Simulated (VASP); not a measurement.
Relaxed, unreconstructed slabs of ZrO2 (fluorite). Calculation: PBEsol GGA, VASP's PBE PAW potentials (set 64) (plane waves; VASP).

Slab and bulk use different k-meshes, so the surface energy is good to a few per cent at best.

Q: Order the faces (110) [18 atoms], (111) [12 atoms] by surface energy, lowest first.

A: (111) [12 atoms] (0.99 J/m²), (110) [18 atoms] (1.37 J/m²)

Runs of the series that failed, ran out of time, didn't relax or are held back are left out, and each face is given by its thickest slab.

The cell is a thin slab with vacuum, built from ZrO2 (fluorite, the high-temperature cubic form, which is unstable at 0 K; the monoclinic form is the stable one).
